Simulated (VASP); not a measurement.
Output of a VASP run:

OSZICAR:
```
       N       E                     dE             d eps       ncg     rms          rms(c)
DAV:   1     0.632882930040E+02    0.63288E+02   -0.75382E+03   608   0.798E+02
DAV:   2    -0.508034587061E+01   -0.68369E+02   -0.67360E+02   710   0.192E+02
DAV:   3    -0.729734117952E+01   -0.22170E+01   -0.22136E+01   614   0.333E+01
DAV:   4    -0.731122283367E+01   -0.13882E-01   -0.13881E-01   698   0.312E+00
DAV:   5    -0.731139860517E+01   -0.17577E-03   -0.17577E-03   650   0.321E-01    0.322E+00
DAV:   6    -0.697417983997E+01    0.33722E+00   -0.69892E-01   638   0.495E+00    0.215E+00
DAV:   7    -0.694587467721E+01    0.28305E-01   -0.10887E-01   596   0.174E+00    0.124E+00
DAV:   8    -0.693996840150E+01    0.59063E-02   -0.17991E-02   626   0.993E-01    0.187E-01
DAV:   9    -0.693964990464E+01    0.31850E-03   -0.18087E-03   632   0.245E-01    0.815E-02
DAV:  10    -0.693969103435E+01   -0.41130E-04   -0.16910E-04   608   0.719E-02    0.274E-02
DAV:  11    -0.693968989251E+01    0.11418E-05   -0.79913E-06   654   0.208E-02    0.132E-02
DAV:  12    -0.693968995018E+01   -0.57666E-07   -0.78932E-07   328   0.764E-03
   1 F= -.69396900E+01 E0= -.69396900E+01  d E =-.192529E-10
```

### OUTCAR
```
------------------------ aborting loop because EDIFF is reached ----------------------------------------
  FORCE on cell =-STRESS in cart. coord.  units (eV):
  Direction    XX          YY          ZZ          XY          YZ          ZX
  --------------------------------------------------------------------------------------
  Total       -1.3038574     -1.3038574     -1.3038574      0.0000000      0.0000000     -0.0000000
  in kB      -36.8932570    -36.8932570    -36.8932570      0.0000000      0.0000000     -0.0000000
  external PRESSURE =     -36.8932570 kB  Pullay stress =       0.0000000 kB
  volume of cell :       56.62
      direct lattice vectors                 reciprocal lattice vectors
     3.840000000  0.000000000  0.000000000     0.260416667  0.000000000  0.000000000
     0.000000000  3.840000000  0.000000000     0.000000000  0.260416667  0.000000000
     0.000000000  0.000000000  3.840000000     0.000000000  0.000000000  0.260416667
  FREE ENERGIE OF THE ION-ELECTRON SYSTEM (eV)
  ---------------------------------------------------
  free  energy   TOTEN  =        -6.9396899502 eV

  energy  without entropy=       -6.9396899502  energy(sigma->0) =       -6.93968995
```
(Selected blocks of OUTCAR.)

### POSCAR
```
TlCl
1
    3.8400000000     0.0000000000     0.0000000000
    0.0000000000     3.8400000000     0.0000000000
    0.0000000000     0.0000000000     3.8400000000
Tl Cl
1 1
Direct
  0.0000000000   0.0000000000   0.0000000000
  0.5000000000   0.5000000000   0.5000000000
```

Problem. Reconstruct the remaining input files.

Solution. Several could match; the one computed here: the input of the run itself, LDA (Ceperley-Alder, Perdew-Zunger), plane waves, VASP's LDA PAW potentials (set 64).

INCAR:
```
SYSTEM = TlCl
ISIF = 2
ISMEAR = -1   ! Fermi-Dirac
LREAL = F   ! projection in real space or not
NELM = 100
ALGO = Normal
PREC = Accurate
ENCUT = 300
EDIFF = 1E-6   ! SCF stop (eV)
LMAXMIX = 4   ! l cut-off of mixed one-centre charges
SIGMA = 0.02   ! width (eV)
LWAVE = F
LASPH = T   ! aspherical one-centre terms
LCHARG = F
```

File KPOINTS:
```
Automatic mesh
0
Gamma
7 7 7
0 0 0
```

POTCAR, in this order: Tl_d Cl (LDA.64 set). Program: vasp_std.

At this cut-off the stress carries a Pulay error, which pulls relaxed volumes low.

The structure is a typed TlCl crystal (Pm-3m). The cell was not relaxed at this level. The run is one of a series of settings (GGA removed, POTCAR Tl_d Cl (LDA.64 set) against the base run), some of them coarse on purpose.
